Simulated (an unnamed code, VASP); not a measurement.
**Al2In2Se3S2 (In2S2 under alpha-Al2Se3 ferroelectric layer, AB): VASP beside the unnamed code**

Wanted: the spread between two codes on one cell, functional and k mesh. Of the first pair: The structure shown is the start of the unnamed-code relaxation below; VASP solves that cell, so the two are compared at the walk's first step.

Calculated with the unnamed code; plane waves, with VASP 6.6.1 beside it; PBE with D3(BJ).

### Step 1. The starting structure

The cell holds 9 atoms: 2 S, 2 In, 3 Se and 2 Al. Cell: a = 3.845 Å, b = 3.845 Å, c = 60.375 Å, α = 90.0°, β = 90.0°, γ = 120.0°. Vacuum lies along c.

### Step 2. The unnamed code: relaxation, PBE with D3(BJ)

The unnamed code runs on its default PAW (the set named soft_2) files.

The two programs are compared at the cell with which this relaxation starts, whose forces are those of its first step.

input.yaml

```yaml
crystal:
  lattice:
    - [3.845, 0.0, 0.0]
    - [-1.9225, 3.3298676776, 0.0]
    - [0.0, 0.0, 60.3746745579]
  atoms:
    - { symbol: S, position: [0.3333333333, 0.6666666667, 0.378469949] }
    - { symbol: In, position: [0.0, 0.0, 0.396462229] }
    - { symbol: In, position: [0.0, 0.0, 0.44350182] }
    - { symbol: S, position: [0.3333333333, 0.6666666667, 0.4614941] }
    - { symbol: Se, position: [0.3333333333, 0.6666666667, 0.5120119707] }
    - { symbol: Al, position: [0.6666666667, 0.3333333333, 0.5330470634] }
    - { symbol: Se, position: [0.6666666667, 0.3333333333, 0.5729644628] }
    - { symbol: Al, position: [0.0, 0.0, 0.6008260057] }
    - { symbol: Se, position: [0.3333333333, 0.6666666667, 0.621530051] }
  periodic: [true, true, false]
kpoints:
  mp_grid: { grid: [12, 12, 1] }
hamiltonian:
  xc: pbe
  dispersion: d3bj
scf:
  occupations: { method: fermi_dirac, width: 0.05 }
  convergence: { dr2_threshold: 1.0e-09 }
relax:
  f_tol: 0.004
  max_steps: 90
  cell: {}
output:
  write_potential: true
  write_density: true
  volumetric_format: npy
```

Launch:

```
$ dft run input.yaml --threads 4 --pin off --max-ram 8192MiB --backend cpu --events-out ev --progress --plain --runs-dir out
```

Numbers of over 12 decimals in the logs are rounded to 6 here.

The log of the run:

```text
Warning: relax.cell: scf.convergence.dr2_threshold = 1e-9 eV is looser than the 1.47822193651e-10 eV advised for a relaxation that steers and ends on the stress (1e-10 eV for each atom of the cell: 9, times the square of relax.cell.stress_2d_tol = 0.05 N/m over 24.7 Å (the atoms' height at the walk's start and 5 Å past either face), 2.026e-2 GPa, over a crystal's default 0.05). What an SCF threshold leaves in a stress goes as its square root, and in the free energy as the threshold itself, and one threshold admits the most on a small cell: [figures from the program's tests cut] Set scf.convergence.dr2_threshold to 1.47822193651e-10 eV or tighter. [rest of the remark cut]
Engine: dft, x86_64-unknown-linux-gnu
Pseudopotentials: kind: paw
Pseudopotential: S, paw, valence charge 6, recommended cutoff 420 eV (normal), S.paw
Pseudopotential: In, paw, valence charge 13, recommended cutoff 420 eV (normal), In.paw
Pseudopotential: Se, paw, valence charge 16, recommended cutoff 420 eV (normal), Se.paw
Pseudopotential: Al, paw, valence charge 3, recommended cutoff 420 eV (normal), Al.paw
Functional definition: PBE
  parameter kappa = 0.804
  parameter beta = 0.066725
  exchange = pbe_x(kappa = kappa, mu = beta*pi^2/3)
  correlation = pbe_c(beta = beta)
Crystal: 9 atoms, lattice volume = 772.998 Å³
Basis set: ecut = 420 eV, 15045 PW (Γ), exchange–correlation on 54×54×810 points (8 copies of the dense FFT grid, shifted against one another)
Bands: 56, of which v1, the nominal top of the filled ones, is band 46 counted from 1 (45 counted from 0)
Symmetry: 6 space group operations
Space group: P3m1 (ITA 156), of the structure as read, at distance tolerance 9.2e-5 Å
k-points: 19 of 144 (time reversal used)
Non-local potential: S, projectors of the file, l = 0: 2, l = 1: 2, l = 2: 2
Non-local potential: In, projectors of the file, l = 0: 2, l = 1: 2, l = 2: 2, l = 3: 2
Non-local potential: Se, projectors of the file, l = 0: 2, l = 1: 2, l = 2: 3, l = 3: 1
Non-local potential: Al, projectors of the file, l = 0: 2, l = 1: 2, l = 2: 1
PAW form: soft (Blöchl's): semilocal exchange-correlation on the pseudo side does not see the compensation charge
PAW one-centre angular grid: S, 110 points (default); XC on 64 Gauss nodes
PAW one-centre angular grid: In, 590 points (default); XC on 64 Gauss nodes
PAW one-centre angular grid: Se, 590 points (default); XC on 64 Gauss nodes
PAW one-centre angular grid: Al, 110 points (default); XC on 64 Gauss nodes
Initial density: superposition of atomic densities (neutral atoms: chi_scale 0, normalization atom), corrected by the library's trained network
Initial wavefunctions: pseudopotential atomic-orbital guess
Functional: x = pbe(κ = 0.804, μ = 0.219515), c = pbe(β = 0.066725)
SCF iter   1: F=—  HF=-30490.051100 eV  |F-HF|=—  |Δ(HF+E_count)|=         —  Δρ=1.37e-3  dr2=5.46e-1  ethr=1.77e-3  ⟨swp⟩=15.0  Hψ=6406  notcnv=0  defer=18
preconditioner: auto → Resta (q_TF=auto, 1.913 Å⁻¹)  ε∞=1.8  [insulator: Δε(μ)=1.402 eV  Ē_g=11.903 eV  σ=0.050 eV  W_gap=1.00  n_scr=78 (ndim 8)  ℏωp=10.5 eV  f_vac=0.698  D(μ)=0.00/eV (n_scr^D=0)  ε∞_Penn≈1.8  vacuum switching on, ρ_ref=1.0e-2 e/Å³]
SCF iter   2: F=—  HF=-30490.459469 eV  |F-HF|=—  |Δ(HF+E_count)|=   4.08e-1  Δρ=8.00e-3  dr2=4.59e1  ethr=5.94e-4  ⟨swp⟩=5.2  Hψ=1921  notcnv=0  defer=65  recentre
preconditioner: auto → LDOS  [metal: Δε(μ)=0.062 eV  Ē_g=11.955 eV  σ=0.050 eV  W_gap=0.28  n_scr=78 (ndim 8)  ℏωp=10.5 eV  f_vac=0.698  D(μ)=5.60/eV (n_scr^D=22)  β→1.0]
SCF iter   3: F=—  HF=-30490.035407 eV  |F-HF|=—  |Δ(HF+E_count)|=   4.24e-1  Δρ=1.01e-3  dr2=3.99e-1  ethr=5.94e-4  ⟨swp⟩=4.3  Hψ=1820  notcnv=0  defer=42
SCF iter   4: F=—  HF=-30490.012697 eV  |F-HF|=—  |Δ(HF+E_count)|=   2.27e-2  Δρ=5.60e-4  dr2=1.95e-1  ethr=4.34e-4  ⟨swp⟩=2.0  Hψ=1452  notcnv=0  defer=56
SCF iter   5: F=—  HF=-30490.004901 eV  |F-HF|=—  |Δ(HF+E_count)|=   7.80e-3  Δρ=5.36e-4  dr2=1.26e-1  ethr=2.12e-4  ⟨swp⟩=2.9  Hψ=1282  notcnv=0  defer=83
SCF iter   6: F=—  HF=-30489.999589 eV  |F-HF|=—  |Δ(HF+E_count)|=   5.31e-3  Δρ=3.47e-4  dr2=7.59e-2  ethr=1.37e-4  ⟨swp⟩=1.9  Hψ=1317  notcnv=0  defer=86
SCF iter   7: F=—  HF=-30489.993139 eV  |F-HF|=—  |Δ(HF+E_count)|=   6.45e-3  Δρ=2.18e-4  dr2=2.63e-2  ethr=8.25e-5  ⟨swp⟩=2.4  Hψ=1229  notcnv=0  defer=86
[...]
SCF iter   4: F=—  HF=-30490.534352 eV  |F-HF|=—  |Δ(HF+E_count)|=   3.96e-8  Δρ=1.81e-6  dr2=3.24e-8  ethr=1.72e-10  ⟨swp⟩=2.4  Hψ=1321  notcnv=0
SCF iter   5: F=—  HF=-30490.534352 eV  |F-HF|=—  |Δ(HF+E_count)|=   7.65e-9  Δρ=4.75e-7  dr2=2.66e-9  ethr=3.52e-11  ⟨swp⟩=2.9  Hψ=1717  notcnv=0
SCF iter   6: F=—  HF=-30490.534352 eV  |F-HF|=—  |Δ(HF+E_count)|=  9.06e-10  Δρ=1.97e-7  dr2=1.40e-9  ethr=1.09e-12  ⟨swp⟩=17.8  Hψ=8541  notcnv=0
SCF iter   7: F=-30490.534352 eV  HF=-30490.534352 eV  |F-HF|=2.87e-10  |Δ(HF+E_count)|=  1.31e-10  Δρ=1.01e-7  dr2=6.22e-11  ethr=1.09e-12  ⟨swp⟩=8.3  Hψ=5556  notcnv=0
SCF 10 converged in 7 iterations: F = -30490.534352 eV  dr2 = 6.22e-11
relax step  10: F+E_penalty+E_count = -30490.53435246 eV  Δ(F+E_penalty+E_count) = +9.777e-4 eV  max|allowed force component| = 3.604e-3 eV/Å  Δτ_max = 0.0000 Å  P = -0.001 N/m  Ω = 751.444 Å³  fix = [c, alpha, beta]  reactions: c -0.000 N/m  stress off target by 9.70e-4 N/m on what of the cell is left free  SCF on the basis re-selected at this cell (its energy is not comparable with the rows above)  (7 SCF iters)
basis re-selected at this cell: Δ(F+E_penalty+E_count) = +9.777e-4 eV, ΔP = -0.005 N/m vs the last step (what re-selecting the basis moved, of the pressure what is left beyond the Pulay correction that the steps carried, after the strain that the cell walked since its last selection, with what the two solves' SCF thresholds leave and, on support functions, any second-order correction that the steps lacked; it is no m [...]
WARN: The output density's exchange-correlation potential varies sharply where the density is thin. Do not read a vacuum level from v_tot or v_xc, or from such a field of the output density. On a cell that repeats whose density bears no net charge and no dipole along the vacuum's axis use v_es (v_loc + v_h of the components); under efield.dipole_correction with no amplitude use v_es + v_field, which holds any externa [...]
SCF converged after 7 iterations
Free energy (F): -30490.534352 eV
Harris-Foulkes:  -30490.534352 eV  (|F-HF|=2.87e-10)
Internal energy: -30490.534183 eV  (E = F + TS)
E sigma→0 (E₀):  -30490.534268 eV
Entropy (-TS):   -0.000169 eV (-0.019 meV/atom)
Fermi energy:    -5.373631 eV
--- Per-component energies (eV) ---
  E_band       = -2469.889232
  E_kinetic    = 1102.991153
  E_local      = -569475.640997  (includes V_loc(G=0)·N_el)
  E_nonlocal   = -976.270985
  E_hartree    = 283786.355036
  E_xc         = -1017.223649
  E_vxc        = -726.376767  (∫ρ·V_xc dr)
  E_paw        = -16179.287917  (= ΣΔE_a)
  E_vpaw       = 32.702073  (= ΣTr[D̂ρ^β])
  E_aug_tail   = -0.001743  (compensation charges beyond the density's cutoff)
  E_ewald      = 272270.889288
  E_disp       = -2.344368  (pairwise vdW)
  E_smearing   = -0.000169  (= −TS)
  E_closure    = -0.000000  (closes the sum)
  Σ components = -30490.534352   (vs F -30490.534352, Δ=0.00e0)
--- Forces (eV/Å), atoms counted from 1 ---
  atom   1  S      0.00000000    -0.00000000    -0.00061777
  atom   2  In     0.00000000     0.00000000     0.00196740
  atom   3  In     0.00000000     0.00000000    -0.00215264
  atom   4  S      0.00000000    -0.00000000     0.00110064
  atom   5  Se     0.00000000     0.00000000    -0.00046514
  atom   6  Al     0.00000000    -0.00000000    -0.00015100
  atom   7  Se     0.00000000     0.00000000    -0.00360331
  atom   8  Al     0.00000000     0.00000000     0.00048520
  atom   9  Se     0.00000000    -0.00000000     0.00344411
  max |Σ_I F_I| component: 7.47e-6 eV/Å
--- 2D stress c σ (N/m, compression-positive) ---
       -0.000970      -0.000000      -0.000000
       -0.000000      -0.000970      -0.000000
       -0.000000      -0.000000      -0.000000
  P = ½ c Tr σ = -0.0010 N/m
--- Band table (eV; the first three rows and the last of 19) ---
  k-point 0: bands = [... 42 lower, -6.1735, -6.1735, -5.7612, -5.7612, -5.1742, -3.9102, -3.6556, -2.6241, ... 6 higher]
  k-point 1: bands = [... 42 lower, -6.4401, -6.3717, -6.0610, -5.7027, -4.8752, -3.4919, -3.2939, -2.2650, ... 6 higher]
  k-point 2: bands = [... 42 lower, -6.8173, -6.7366, -6.3586, -5.7049, -4.3820, -3.0952, -2.9505, -2.2519, ... 6 higher]
  k-point 18: bands = [... 42 lower, -8.2097, -8.0882, -7.5458, -5.9708, -4.6905, -3.7243, -3.3772, -3.1179, ... 6 higher]
  the weakly bound empty levels are not read free of the cell's end (no_gap_told)
--- Relaxed structure (9 steps of the walk, 8 accepted, 1 SCFs on fresh bases) ---
  F+E_penalty+E_count = -30490.53435246 eV   max|allowed force component| = 3.604e-3 eV/Å   (the final SCF, on the basis selected at the relaxed cell)
  cell:  # Å, volume = 751.4441 Å³
    - [3.791016, 0, 0]
    - [-1.895508, 3.283116, 0]
    - [0, 0, 60.3746745579]
  atoms:
    - { symbol: S, position: [0.333333, 0.666667, 0.371119] }
    - { symbol: In, position: [-9.600628718087254e-17, 1.7818394222658302e-17, 0.391692] }
    - { symbol: In, position: [-9.691609439470166e-17, 1.7818394222658302e-17, 0.437949] }
    - { symbol: S, position: [0.333333, 0.666667, 0.458508] }
    - { symbol: Se, position: [0.333333, 0.666667, 0.520063] }
    - { symbol: Al, position: [0.666667, 0.333333, 0.538561] }
    - { symbol: Se, position: [0.666667, 0.333333, 0.576886] }
    - { symbol: Al, position: [-8.827314905990606e-17, 1.7818394222658293e-17, 0.602710] }
    - { symbol: Se, position: [0.333333, 0.666667, 0.622819] }
```

Wall time 8.6 min (4 threads of AMD EPYC (Zen 3), shared host); peak memory 1.6 GiB.

Reading the cycles: dr2 is the Hartree energy of the density residual (eV), the measure of convergence; HF is the Harris–Foulkes estimate of the energy, which meets the free energy F at convergence.

[end of part 1 of 2]

[Lines on the potential files, build, host, timing and source positions are cut from VASP's logs without a mark.]

[Logs are printed without paths, hosts, clocks, repeated set-up lines and the standing remarks that a program may print on its own settings, such as how far it seeks lower states.]

[Hosts, paths, dates, database ids (printed as entryN), source tags and the programs' standing remarks are cut or masked in the printed files.]

[VASP runs that did not converge can be left out without a line of their own.]
